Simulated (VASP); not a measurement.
# TbS (Fm-3m) in VASP: notebook

One crystal, TbS, is run at these levels: PBE+U; tasks: single point.

Program: VASP 6.6.1. These are calculated values, not measurements. Logs are shortened: lines on timing, memory, paths and dates and some standing lists are left out, and cuts for length are marked.

## Step 1: Starting point

It takes space group Fm-3m (No. 225, cubic). Conventional cell: a = 5.516 Å, b = 5.516 Å, c = 5.516 Å, α = 90.00°, β = 90.00°, γ = 90.00°. Tb (site symmetry m-3m) has 6 S at 2.76 Å as nearest neighbours. S (site symmetry m-3m) is surrounded by 6 Tb at 2.76 Å.

The cell comes from a database or a generator and needn't be the stable form of this composition.

## Step 2: Single point, PBE+U, collinear spin, typed start

INCAR reads:

```
ALGO = Normal ; EDIFF = 1E-6
ENCUT = 520 ; GGA = PE
ISIF = 2 ; ISMEAR = 0
ISPIN = 2 ; LASPH = T
LCHARG = F ; LDAU = T
LDAUJ = 0 0 ; LDAUL = 3 -1
LDAUPRINT = 1 ; LDAUTYPE = 2
LDAUU = 1 0 ; LMAXMIX = 6
LORBIT = 11 ; LREAL = F
LWAVE = F ; MAGMOM = 6 0
NBANDS = 24 ; NELM = 150
PREC = Accurate ; SIGMA = 0.05
```

KPOINTS reads:

```
k-points
0
Gamma
  6 6 6
```

POSCAR reads:

```
TbS
1.0
    0.0000000000      2.7579998500      2.7579998500
    2.7579998500      0.0000000000      2.7579998500
    2.7579998500      2.7579998500      0.0000000000
Tb S
1 1
Direct
    0.5000000000      0.5000000000      0.5000000000
    0.0000000000      0.0000000000      0.0000000000
```

Potentials or basis: VASP PAW PBE potentials, release 64 (Tb, S).

Launch:

```console
cat potpaw_PBE.64/Tb/POTCAR potpaw_PBE.64/S/POTCAR > POTCAR
mpirun -np 1 vasp_std > vasp.out
```

OUTCAR:

```text
EDIFF = 1E-6
   ENCUT = 520
   GGA = PE
   ISIF = 2
   ISMEAR = 0
   ISPIN = 2
   LASPH = T
   LORBIT = 11
   LREAL = F
   NELM = 150
   PREC = Accurate

 ion  position               nearest neighbor table
   1  0.500  0.500  0.500-   2 2.76   2 2.76   2 2.76   2 2.76   2 2.76   2 2.76
   2  0.000  0.000  0.000-   1 2.76   1 2.76   1 2.76   1 2.76   1 2.76   1 2.76

  LATTYP: Found a face centered cubic cell.
 ALAT       =     5.5159997000

  Lattice vectors:

 A1 = (   0.0000000000,   2.7579998500,   2.7579998500)
 A2 = (   2.7579998500,   0.0000000000,   2.7579998500)
 A3 = (   2.7579998500,   2.7579998500,   0.0000000000)

Analysis of symmetry for initial positions (statically):
=====================================================================
 Subroutine PRICEL returns:
 Original cell was already a primitive cell.

 Routine SETGRP: Setting up the symmetry group for a
 face centered cubic supercell.

 Subroutine GETGRP returns: Found 48 space group operations
 (whereof 48 operations were pure point group operations)
 out of a pool of 48 trial point group operations.

The static configuration has the point symmetry O_h .

Analysis of symmetry for dynamics (positions and initial velocities):
=====================================================================
 Subroutine PRICEL returns:
 Original cell was already a primitive cell.

 Routine SETGRP: Setting up the symmetry group for a
 face centered cubic supercell.

 Subroutine GETGRP returns: Found 48 space group operations
 (whereof 48 operations were pure point group operations)
 out of a pool of 48 trial point group operations.

The dynamic configuration has the point symmetry O_h .

Analysis of structural, dynamic, and magnetic symmetry:
=====================================================================
 Subroutine PRICEL returns:
 Original cell was already a primitive cell.

 Routine SETGRP: Setting up the symmetry group for a
 face centered cubic supercell.

 Subroutine GETGRP returns: Found 48 space group operations
 (whereof 48 operations were pure point group operations)
 out of a pool of 48 trial point group operations.

The overall configuration has the point symmetry O_h .

 Subroutine INISYM returns: Found 48 space group operations
 (whereof 48 operations are pure point group operations),
 and found     1 'primitive' translations

----------------------------------------------------------------------------------------

                                     Primitive cell

  volume of cell :      41.9578

  direct lattice vectors                    reciprocal lattice vectors
     0.000000000  2.757999850  2.757999850    -0.181290800  0.181290800  0.181290800
     2.757999850  0.000000000  2.757999850     0.181290800 -0.181290800  0.181290800
     2.757999850  2.757999850  0.000000000     0.181290800  0.181290800 -0.181290800

  length of vectors
     3.900400793  3.900400793  3.900400793     0.314004877  0.314004877  0.314004877

  position of ions in fractional coordinates (direct lattice)
     0.500000000  0.500000000  0.500000000
     0.000000000  0.000000000  0.000000000

  ion indices of the primitive-cell ions
   primitive index   ion index
                 1           1
                 2           2

----------------------------------------------------------------------------------------

 KPOINTS: k-points

Automatic generation of k-mesh.
 Grid dimensions read from file:
 generate k-points for:    6    6    6

 Generating k-lattice:

  Cartesian coordinates                     Fractional coordinates (reciprocal lattice)
    -0.030215133  0.030215133  0.030215133     0.166666667  0.000000000  0.000000000
     0.030215133 -0.030215133  0.030215133     0.000000000  0.166666667  0.000000000
     0.030215133  0.030215133 -0.030215133     0.000000000  0.000000000  0.166666667

  Length of vectors
     0.052334146  0.052334146  0.052334146

[... 60 lines left out ...]
   EFERMI_NEDOS =   21; number of points for ismear=-14 and -15
   IALGO  =     38    algorithm
   IMIX   =      4    mixing-type and parameters
     AMIX     =   0.40;   BMIX     =  1.00
     AMIX_MAG =   1.60;   BMIX_MAG =  1.00
  volume/ion in A,a.u.               =      20.98       141.57
  Fermi-wavevector in a.u.,A,eV,Ry     =   1.377581  2.603251 25.820190  1.897730
  Thomas-Fermi vector in A             =   2.502722
   LORBIT       =     11    0 simple, 1 ext, 2 COOP (PROOUT), +10 PAW based schemes
 LDA+U is selected, type is set to LDAUTYPE =  2
   angular momentum for each species LDAUL =     3   -1
   U (eV)           for each species LDAUU =   1.0  0.0
   J (eV)           for each species LDAUJ =   0.0  0.0
   GGA     = PE    functional components
   LHFCALC =     F    Hartree Fock is set to
   AEXX    =    0.0000 exact exchange contribution
   IVDW    =     0    specifies the selected vdW correction
   LEPSILON=     F    determine dielectric tensor
   LRPA    =     F    only Hartree local field effects (RPA)
 spin polarized calculation
 Gauss-broadening in eV      SIGMA  =   0.05
  energy-cutoff  :      520.00
  volume of cell :       41.96
 maximum number of plane-waves:      1158
 NGX is ok and might be reduce to    30
   NGX = 15   NGY = 15   NGZ = 15

atom =   1  type =  1  l = 3

 onsite density matrix

spin component  1

  0.9876 -0.0000 -0.0003  0.0000  0.0000 -0.0000  0.0000
 -0.0000  0.9882  0.0000 -0.0000  0.0000  0.0000 -0.0000
 -0.0003  0.0000  0.9877  0.0000 -0.0000 -0.0000 -0.0000
  0.0000 -0.0000  0.0000  0.9874  0.0000 -0.0000  0.0000
  0.0000  0.0000 -0.0000  0.0000  0.9877 -0.0000  0.0003
 -0.0000  0.0000 -0.0000 -0.0000 -0.0000  0.9880  0.0000
  0.0000 -0.0000 -0.0000  0.0000  0.0003  0.0000  0.9876

spin component  2

  0.2386  0.0000  0.1773 -0.0000  0.0000  0.0000 -0.0000
  0.0000  0.0912 -0.0000  0.0000 -0.0000 -0.0000  0.0000
  0.1773 -0.0000  0.1470 -0.0000  0.0000  0.0000  0.0000
 -0.0000  0.0000 -0.0000  0.3759  0.0000  0.0000  0.0000
  0.0000 -0.0000  0.0000  0.0000  0.1470  0.0000 -0.1773
  0.0000 -0.0000  0.0000  0.0000  0.0000  0.0097 -0.0000
 -0.0000  0.0000  0.0000  0.0000 -0.1773 -0.0000  0.2386

 occupancies and eigenvectors

  o =  0.0097  v =  0.0000  0.0000  0.0000  0.0000  0.0000  0.0000  0.0000  0.0000  0.0000 -0.0000  0.0000 -0.0004 -1.0000 -0.0003      0.0000  0.0000  0.0000  0.0000  0.0000  0.0000  0.0000  0.0000  0.0000  0.0000  0.0000  0.0000  0.0000  0.0000
  o =  0.0097  v =  0.0000  0.0000  0.0000  0.0000  0.0000  0.0000  0.0000  0.0000  0.0000 -0.0000 -0.0000  0.7906 -0.0005  0.6124      0.0000  0.0000  0.0000  0.0000  0.0000  0.0000  0.0000  0.0000  0.0000  0.0000  0.0000  0.0000  0.0000  0.0000
  o =  0.0097  v =  0.0000  0.0000  0.0000  0.0000  0.0000  0.0000  0.0000 -0.6124  0.0000  0.7906 -0.0000  0.0000  0.0000 -0.0000      0.0000  0.0000  0.0000  0.0000  0.0000  0.0000  0.0000  0.0000  0.0000  0.0000  0.0000  0.0000  0.0000  0.0000
  o =  0.0912  v =  0.0000  0.0000  0.0000  0.0000  0.0000  0.0000  0.0000  0.0000 -1.0000  0.0000 -0.0000  0.0000 -0.0000  0.0000      0.0000  0.0000  0.0000  0.0000  0.0000  0.0000  0.0000  0.0000  0.0000  0.0000  0.0000  0.0000  0.0000  0.0000
  o =  0.3759  v =  0.0000  0.0000  0.0000  0.0000  0.0000  0.0000  0.0000  0.0000 -0.0000 -0.0000  1.0000 -0.0005  0.0000  0.0006      0.0000  0.0000  0.0000  0.0000  0.0000  0.0000  0.0000  0.0000  0.0000  0.0000  0.0000  0.0000  0.0000  0.0000
  o =  0.3759  v =  0.0000  0.0000  0.0000  0.0000  0.0000  0.0000  0.0000  0.0000 -0.0000 -0.0000  0.0007  0.6124 -0.0000 -0.7906      0.0000  0.0000  0.0000  0.0000  0.0000  0.0000  0.0000  0.0000  0.0000  0.0000  0.0000  0.0000  0.0000  0.0000
  o =  0.3759  v =  0.0000  0.0000  0.0000  0.0000  0.0000  0.0000  0.0000 -0.7906  0.0000 -0.6124  0.0000 -0.0000 -0.0000  0.0000      0.0000  0.0000  0.0000  0.0000  0.0000  0.0000  0.0000  0.0000  0.0000  0.0000  0.0000  0.0000  0.0000  0.0000
  o =  0.9874  v = -0.7906 -0.0000 -0.6124  0.0000  0.0000 -0.0000  0.0000  0.0000  0.0000  0.0000  0.0000  0.0000  0.0000  0.0000      0.0000  0.0000  0.0000  0.0000  0.0000  0.0000  0.0000  0.0000  0.0000  0.0000  0.0000  0.0000  0.0000  0.0000
  o =  0.9874  v =  0.0000  0.0000 -0.0000  0.0017  0.6124  0.0000 -0.7906  0.0000  0.0000  0.0000  0.0000  0.0000  0.0000  0.0000      0.0000  0.0000  0.0000  0.0000  0.0000  0.0000  0.0000  0.0000  0.0000  0.0000  0.0000  0.0000  0.0000  0.0000
  o =  0.9874  v =  0.0000  0.0000  0.0000  1.0000 -0.0010 -0.0000  0.0013  0.0000  0.0000  0.0000  0.0000  0.0000  0.0000  0.0000      0.0000  0.0000  0.0000  0.0000  0.0000  0.0000  0.0000  0.0000  0.0000  0.0000  0.0000  0.0000  0.0000  0.0000
  o =  0.9880  v =  0.6124 -0.0000 -0.7906  0.0000  0.0000 -0.0000  0.0000  0.0000  0.0000  0.0000  0.0000  0.0000  0.0000  0.0000      0.0000  0.0000  0.0000  0.0000  0.0000  0.0000  0.0000  0.0000  0.0000  0.0000  0.0000  0.0000  0.0000  0.0000
  o =  0.9880  v =  0.0000 -0.0000  0.0000 -0.0000  0.7906  0.0000  0.6124  0.0000  0.0000  0.0000  0.0000  0.0000  0.0000  0.0000      0.0000  0.0000  0.0000  0.0000  0.0000  0.0000  0.0000  0.0000  0.0000  0.0000  0.0000  0.0000  0.0000  0.0000
  o =  0.9880  v =  0.0000  0.0000  0.0000 -0.0000  0.0000 -1.0000  0.0000  0.0000  0.0000  0.0000  0.0000  0.0000  0.0000  0.0000      0.0000  0.0000  0.0000  0.0000  0.0000  0.0000  0.0000  0.0000  0.0000  0.0000  0.0000  0.0000  0.0000  0.0000
  o =  0.9882  v =  0.0000 -1.0000  0.0000  0.0000 -0.0000 -0.0000 -0.0000  0.0000  0.0000  0.0000  0.0000  0.0000  0.0000  0.0000      0.0000  0.0000  0.0000  0.0000  0.0000  0.0000  0.0000  0.0000  0.0000  0.0000  0.0000  0.0000  0.0000  0.0000

 number of electron      24.9999989 magnetization       5.6947041

 Free energy of the ion-electron system (eV)
  ---------------------------------------------------
  ext. energy  EPLUGINS =         0.00000000
  ---------------------------------------------------
  free energy    TOTEN  =       -17.31722211 eV

  energy without entropy =      -17.30437398  energy(sigma->0) =      -17.31079804

 E-fermi :   6.1142     XC(G=0): -10.8910

 val. band max:        6.1103641319   @ k =  -0.3333   0.1667   0.0000
 cond. band min:       6.1303439511   @ k =   0.5000   0.0000   0.0000
 fundamental gap:      0.0199798193
 Fermi energy:         6.1142235425

 spin component 1

 k-point     1 :       0.0000    0.0000    0.0000
  band No.  band energies     occupation
      1     -40.3009      1.00000
      2     -16.8436      1.00000
      3     -16.8436      1.00000
      4     -16.8436      1.00000
      5      -8.6558      1.00000
      6       1.1093      1.00000
[... 421 lines left out ...]
     23      16.5435      0.00000
     24      17.1317      0.00000
 Fermi energy:         6.1142235425

 spin component 2

 k-point     1 :       0.0000    0.0000    0.0000
  band No.  band energies     occupation
      1     -37.7785      1.00000
      2     -15.0506      1.00000
      3     -15.0506      1.00000
      4     -15.0506      1.00000
      5      -8.6277      1.00000
      6       2.7870      1.00000
[... 421 lines left out ...]
     23      17.0660      0.00000
     24      17.5998      0.00000

------------------------ aborting loop because EDIFF is reached ----------------------------------------

  FORCE on cell =-STRESS in cart. coord.  units (eV):
  Direction    XX          YY          ZZ          XY          YZ          ZX
  --------------------------------------------------------------------------------------
  -------------------------------------------------------------------------------------
  Total        0.6672224      0.6672224      0.6672224     -0.0000000     -0.0000000     -0.0000000
  in kB       25.4781866     25.4781866     25.4781866     -0.0000000     -0.0000000     -0.0000000
  external PRESSURE =      25.4781866 kB  Pullay stress =       0.0000000 kB

 VOLUME and BASIS-vectors are now :
 -----------------------------------------------------------------------------
  energy-cutoff  :      520.00
  volume of cell :       41.96
      direct lattice vectors                 reciprocal lattice vectors
     0.000000000  2.757999850  2.757999850    -0.181290800  0.181290800  0.181290800
     2.757999850  0.000000000  2.757999850     0.181290800 -0.181290800  0.181290800
     2.757999850  2.757999850  0.000000000     0.181290800  0.181290800 -0.181290800

 POSITION                                       TOTAL-FORCE (eV/Angst)
 -----------------------------------------------------------------------------------
      2.75800      2.75800      2.75800         0.000000     -0.000000      0.000000
      0.00000      0.00000      0.00000        -0.000000      0.000000     -0.000000
 -----------------------------------------------------------------------------------
    total drift:                                0.000000     -0.000000      0.000000

  FREE ENERGIE OF THE ION-ELECTRON SYSTEM (eV)
  ---------------------------------------------------
  free  energy   TOTEN  =       -17.3172221061 eV

  energy  without entropy=      -17.3043739767  energy(sigma->0) =      -17.31079804

 total charge

# of ion       s       p       d       f       tot
--------------------------------------------------
    1        2.023   5.653   0.524   8.154  16.354
    2        1.316   2.470   0.000   0.000   3.786
--------------------------------------------------
tot          3.338   8.123   0.524   8.154  20.140

 magnetization (x)

# of ion       s       p       d       f       tot
--------------------------------------------------
    1       -0.006  -0.058   0.032   5.663   5.631
    2       -0.002  -0.010   0.000   0.000  -0.012
--------------------------------------------------
tot         -0.008  -0.068   0.032   5.663   5.619
```

Wall time 85 s (1 thread of Intel Xeon Platinum 8375C at 2.90GHz (Ice Lake), shared host); peak memory 0.21 GiB.

What came out:

| Property | Result |
| --- | --- |
| Free energy | -17.3172 eV |
| Pressure | 2.5 GPa |
| Band gap on the k mesh | none (metal or under the smearing width) |
| Net moment | 5.69 μB per cell |
| Site moments | Tb +5.63; S -0.01 μB |
| Valence electrons inside the program's atomic spheres | Tb 16.35; S 3.79 |

Eigenvalues of the final occupation matrices:
| site | spin | trace | eigenvalues |
| --- | --- | --- | --- |
| site 1 f | 1 | 6.91 | 0.99 0.99 0.99 0.99 0.99 0.99 0.99 |
| site 1 f | 2 | 1.25 | 0.01 0.01 0.01 0.09 0.38 0.38 0.38 |

Caveat: the magnetic or orbital state may not be the lowest; spin-orbit coupling is left out, which moves the levels of the heavy elements. The state reached can hang on the start; a lower one may exist.

## Step 3: Single point, PBE+U, collinear spin, twin_end start

INCAR reads:

```
PREC = Accurate ; ENCUT = 520
EDIFF = 1E-6 ; ISMEAR = 0
SIGMA = 0.05 ; LREAL = F
LASPH = T ; NELM = 150
ALGO = Normal ; ISIF = 2
LWAVE = F ; LCHARG = F
ISPIN = 2 ; MAGMOM = 6.27 -0.03
LORBIT = 11 ; LMAXMIX = 6
LDAU = T ; LDAUTYPE = 2
LDAUL = 3 -1 ; LDAUU = 1 0
LDAUJ = 0 0 ; LDAUPRINT = 1
GGA = PE ; NBANDS = 24
```

KPOINTS reads:

```
regular mesh
0
Gamma
  6 6 6
```

POSCAR is that of step 2.

Potentials or basis: VASP PAW PBE potentials, release 64 (Tb, S).

Launch:

```console
cat potpaw_PBE.64/Tb/POTCAR potpaw_PBE.64/S/POTCAR > POTCAR
mpirun -np 1 vasp_std > vasp.out
```

It took 96 s on 1 thread of Intel Xeon Platinum 8375C at 2.90GHz (Ice Lake), shared host; peak memory 0.21 GiB.

The run converged. Its results:

| Property | Result |
| --- | --- |
| Free energy | -17.6286 eV |
| Pressure | 3.9 GPa |
| Band gap on the k mesh | none (metal or under the smearing width) |
| Net moment | 5.71 μB per cell |
| Site moments | Tb +5.63; S -0.02 μB |
| Valence electrons inside the program's atomic spheres | Tb 16.36; S 3.79 |

Levels at points of the mesh, in eV from the Fermi level:
Spin up:
| k point | band 13 | band 14 | band 15 | band 16 | band 17 | band 18 |
| --- | --- | --- | --- | --- | --- | --- |
| (0.00, 0.00, 0.00) | -2.79 | -2.79 | -2.79 | 0.09 | 0.09 | 0.09 |
| (0.50, 0.00, 0.00) | -5.03 | -4.97 | -3.99 | 2.63 | 3.12 | 3.33 |
| (0.50, 0.50, 0.00) | -3.96 | -3.48 | -3.48 | -2.12 | 2.22 | 3.29 |
Spin down:
```tsv
k point	band 7	band 8	band 9	band 10	band 11	band 12	band 13	band 14
(0.00, 0.00, 0.00)	-3.49	-3.49	-1.20	0.44	0.44	0.44	0.68	0.68
(0.50, 0.00, 0.00)	-5.05	-5.05	-1.08	0.06	0.21	0.21	0.66	0.66
(0.50, 0.50, 0.00)	-3.88	-3.88	-1.93	-1.00	0.18	0.34	0.34	0.73
```

Eigenvalues of the final occupation matrices:
```csv
site,spin,trace,eigenvalues
site 1 f,1,6.91,0.99 0.99 0.99 0.99 0.99 0.99 0.99
site 1 f,2,1.25,0.01 0.01 0.01 0.08 0.08 0.08 0.97
```

Caveat: the magnetic or orbital state may not be the lowest; spin-orbit coupling is left out, which moves the levels of the heavy elements. The state reached can hang on the start; a lower one may exist.

## Step 4: Single point, PBE+U, collinear spin, twin_end start

INCAR reads:

```
PREC = Accurate
ENCUT = 520
EDIFF = 1E-6
ISMEAR = 0
SIGMA = 0.05
LREAL = F
LASPH = T
NELM = 150
ALGO = Normal
ISIF = 2
LWAVE = F
LCHARG = T
ISPIN = 2
MAGMOM = 6.29 -0.03
LORBIT = 11
LMAXMIX = 6
LDAU = T
LDAUTYPE = 2
LDAUL = 3 -1
LDAUU = 1 0
LDAUJ = 0 0
LDAUPRINT = 1
GGA = PE
LELF = T
LVHAR = T
NBANDS = 24
```

KPOINTS is that of step 3.

POSCAR is that of step 3.

Launch:

```console
cat potpaw_PBE.64/Tb/POTCAR potpaw_PBE.64/S/POTCAR > POTCAR
mpirun -np 1 vasp_std > vasp.out
```

Wall time 1.8 min (1 thread of Intel Xeon Platinum 8375C at 2.90GHz (Ice Lake), shared host); peak memory 0.21 GiB.

Results (log left out):

| Quantity | Value |
| --- | --- |
| Free energy | -17.6286 eV |
| Pressure | 3.7 GPa |
| Band gap on the k mesh | none (metal or under the smearing width) |
| Net moment | 5.71 μB per cell |
| Site moments | Tb +5.63; S -0.02 μB |
| Valence electrons inside the program's atomic spheres | Tb 16.36; S 3.79 |

Levels at points of the mesh, in eV from the Fermi level:
Spin up:
| k point | band 12 | band 13 | band 14 | band 15 | band 16 | band 17 | band 18 | band 19 |
| --- | --- | --- | --- | --- | --- | --- | --- | --- |
| (0.00, 0.00, 0.00) | -4.06 | -2.79 | -2.79 | -2.79 | 0.09 | 0.09 | 0.09 | 0.88 |
| (0.50, 0.00, 0.00) | -5.03 | -5.03 | -4.96 | -3.99 | 2.63 | 3.12 | 3.33 | 3.33 |
| (0.50, 0.50, 0.00) | -5.03 | -3.96 | -3.48 | -3.48 | -2.13 | 2.22 | 3.29 | 4.55 |
Spin down:
| k point | band 7 | band 8 | band 9 | band 10 | band 11 | band 12 | band 13 | band 14 |
| --- | --- | --- | --- | --- | --- | --- | --- | --- |
| (0.00, 0.00, 0.00) | -3.49 | -3.49 | -1.20 | 0.44 | 0.44 | 0.44 | 0.68 | 0.68 |
| (0.50, 0.00, 0.00) | -5.05 | -5.05 | -1.08 | 0.06 | 0.21 | 0.21 | 0.66 | 0.66 |
| (0.50, 0.50, 0.00) | -3.88 | -3.88 | -1.94 | -1.00 | 0.18 | 0.34 | 0.34 | 0.73 |

Eigenvalues of the final occupation matrices:
```tsv
site	spin	trace	eigenvalues
site 1 f	1	6.91	0.99 0.99 0.99 0.99 0.99 0.99 0.99
site 1 f	2	1.25	0.01 0.01 0.01 0.08 0.08 0.08 0.97
```

Caveat: the magnetic or orbital state may not be the lowest; spin-orbit coupling is left out, which moves the levels of the heavy elements. The state reached can hang on the start; a lower one may exist.
